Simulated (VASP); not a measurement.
VASP runs on MnAs (NiAs type) share one base input (PBE GGA, plane waves, VASP's PBE PAW potentials (set 64)) and change the settings named in each case.

### POSCAR
```
MnAs
1
    1.8600000000    -3.2216140000     0.0000000000
    1.8600000000     3.2216140000     0.0000000000
    0.0000000000     0.0000000000     5.7000000000
Mn As
2 2
Direct
  0.0000000000   0.0000000000   0.5000000000
  0.0000000000   0.0000000000   0.0000000000
  0.3333330000   0.6666670000   0.2500000000
  0.6666670000   0.3333330000   0.7500000000
```

INCAR:
```
SYSTEM=MnAs
PREC=Accurate; ENCUT=400; LREAL=.False.
LASPH=.True.
EDIFF=1E-6; NELM=100; ALGO=Normal
LMAXMIX=4
ISMEAR=1; SIGMA=0.1
GGA=PE
MAGMOM=2*3.6 2*0.0
ISPIN=2
ISIF=2
LWAVE=.False.; LCHARG=.False.; LORBIT=10
```

File KPOINTS:
```
Automatic mesh
0
Gamma
9 9 5
0 0 0
```

POTCAR, in this order: Mn_pv As (PBE.64 set). Program: vasp_std.

Problem. The input is changed, and against the base run the energy per atom (σ→0) increases by 0.001 eV/atom; the pressure rises by 0.36 GPa; the cell moment rises by 0.06 μB. Which change was made?
(A) KPOINTS 10×10×6 Γ-centred mesh
(B) KPOINTS 5×5×3 Γ-centred mesh
(C) KPOINTS 3×3×2 Γ-centred mesh
(D) KPOINTS 6×6×3 Γ-centred mesh

Solution. A, KPOINTS 10×10×6 Γ-centred mesh

The moments were started parallel, and other spin orders were not tried in this run.

The compound is MnAs in the NiAs type structure. The cell was not relaxed at this level.
